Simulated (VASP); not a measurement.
These are PBE GGA, VASP's PBE PAW potentials (set 64) (plane waves; VASP) values and carry that method's errors.

Input for VASP

KPOINTS:
```
Automatic mesh
0
Gamma
14 14 14
0 0 0
```

**INCAR**
```
# general
SYSTEM =Ag
PREC   =Accurate
ENCUT  =800
LREAL  =.FALSE.
LASPH  =.TRUE.

# electronic loop
EDIFF  =1E-6
NELM   =100
ALGO   =Normal
LMAXMIX=4

# smearing
ISMEAR =1
SIGMA  =0.1

# functional
GGA    =PE

# ions
ISIF   =2

# output
LWAVE  =.FALSE.
LCHARG =.FALSE.
```

POSCAR:
```
Ag
1
    0.0000000000     1.9867440000     2.0858840000
    2.0617260000     0.0000000000     2.0858840000
    2.0617260000     1.9867440000     0.0000000000
Ag
1
Direct
  0.0000000000   0.0000000000   0.0000000000
```

POTCAR, in this order: Ag (PBE.64 set). Program: vasp_std.

Q: Estimate the energy per atom (σ→0), pressure, band gap (on the k-mesh).

A: 
```
Property                                                    Result
------------------------  ----------------------------------------
energy per atom (σ→0)                               -2.705 eV/atom
band gap (on the k-mesh)  none (metal, semimetal or under 0.01 eV)
pressure                                                  4.38 GPa
```

File OSZICAR:
```
...
DAV:   5    -0.296018411534E+01   -0.89220E-05   -0.89220E-05  8439   0.969E-02    0.521E+00
DAV:   6    -0.271602884163E+01    0.24416E+00   -0.11464E+00  7864   0.117E+01    0.338E+00
DAV:   7    -0.270779419717E+01    0.82346E-02   -0.11129E-02  8359   0.118E+00    0.189E+00
DAV:   8    -0.270488098193E+01    0.29132E-02   -0.70375E-04  7916   0.283E-01    0.761E-02
DAV:   9    -0.270488823321E+01   -0.72513E-05   -0.65155E-06  8905   0.256E-02    0.142E-02
DAV:  10    -0.270489534529E+01   -0.71121E-05   -0.40186E-06  8374   0.266E-02    0.637E-03
DAV:  11    -0.270489491098E+01    0.43430E-06   -0.67538E-08  4025   0.289E-03
   1 F= -.27048949E+01 E0= -.27048437E+01  d E =-.153515E-03
```

The compound is Ag in the fcc structure. The cell was not relaxed at this level, and it is strained from cubic to face-centred orthorhombic (Fmmm). The run is one of a series of settings (ENCUT = 800 against the base run), some of them coarse on purpose.
